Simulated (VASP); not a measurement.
A convergence study with VASP on HfRh (space group P4mm): one setting is varied, all else stays as given below, so the limit is that of these other settings. The cell's lengths are 1 % over those of the tabulated start and one atom is moved, so it is off equilibrium.

```yaml
crystal:
  lattice:
    - [3.31140, 0.00000, 0.00000]
    - [0.00000, 3.31140, 0.00000]
    - [0.00000, 0.00000, 3.31140]
  atoms:
    - { symbol: Hf, position: [0.00000, 0.00000, 0.00000] }
    - { symbol: Rh, position: [0.51830, 0.50000, 0.50000] }
```

Calculation: PBEsol GGA, VASP's PBE PAW potentials (set 64) (plane waves; VASP). The tightest run used: 1000 eV cut-off, 12×12×12 Γ-centred mesh, first-order Methfessel-Paxton smearing of 0.10 eV, potentials Hf_pv Rh_pv.

The reference is ENCUT = 1000, which took about 2 core-minutes. The timings are rough (shared machines, no repeats); factors under 2 mean little.

Of the settings ENCUT = 150; ENCUT = 200; ENCUT = 250; ENCUT = 300; ENCUT = 350; ENCUT = 400; ENCUT = 450; ENCUT = 500; ENCUT = 550; ENCUT = 600; ENCUT = 650; ENCUT = 700; ENCUT = 750; ENCUT = 800; ENCUT = 850; ENCUT = 1000, which is the lowest that keeps the difference from the reference in the stress, largest component (GPa) within 0.2 from there on, and what does it cost?

ENCUT = 450; its cost over the reference is about 1/4.
```json
[
 {"setting": "ENCUT = 150", "difference in the stress, largest component (GPa)": "357.06", "cost over the reference": "about 1/10"},
 {"setting": "ENCUT = 200", "difference in the stress, largest component (GPa)": "50.79", "cost over the reference": "about 1/9"},
 {"setting": "ENCUT = 250", "difference in the stress, largest component (GPa)": "3.74", "cost over the reference": "about 1/5"},
 {"setting": "ENCUT = 300", "difference in the stress, largest component (GPa)": "0.36", "cost over the reference": "about 1/5"},
 {"setting": "ENCUT = 350", "difference in the stress, largest component (GPa)": "0.87", "cost over the reference": "about 1/4"},
 {"setting": "ENCUT = 400", "difference in the stress, largest component (GPa)": "0.52", "cost over the reference": "about 1/4"},
 {"setting": "ENCUT = 450", "difference in the stress, largest component (GPa)": "0.12", "cost over the reference": "about 1/4"},
 {"setting": "ENCUT = 500", "difference in the stress, largest component (GPa)": "0.04", "cost over the reference": "about 1/4"},
 {"setting": "ENCUT = 550", "difference in the stress, largest component (GPa)": "0.09", "cost over the reference": "within a factor of 2"},
 {"setting": "ENCUT = 600", "difference in the stress, largest component (GPa)": "0.10", "cost over the reference": "within a factor of 2"},
 {"setting": "ENCUT = 650", "difference in the stress, largest component (GPa)": "0.06", "cost over the reference": "within a factor of 2"},
 {"setting": "ENCUT = 700", "difference in the stress, largest component (GPa)": "0.03", "cost over the reference": "within a factor of 2"},
 {"setting": "ENCUT = 750", "difference in the stress, largest component (GPa)": "0.01", "cost over the reference": "within a factor of 2"},
 {"setting": "ENCUT = 800", "difference in the stress, largest component (GPa)": "0.02", "cost over the reference": "within a factor of 2"},
 {"setting": "ENCUT = 850", "difference in the stress, largest component (GPa)": "0.03", "cost over the reference": "within a factor of 2"},
 {"setting": "ENCUT = 1000", "difference in the stress, largest component (GPa)": "0.00", "cost over the reference": "reference"}
]
```

Left out are rungs that failed or repeat a setting and relaxations that didn't move; long series are thinned to 24 rows.

The structure comes from a computed database's HfRh entry (space group no. 221); how it stands against other phases isn't given here. The cell was not relaxed at this level, it is distorted from the ideal structure. The electron count is odd and the run is not spin-polarised, which forces a metal.
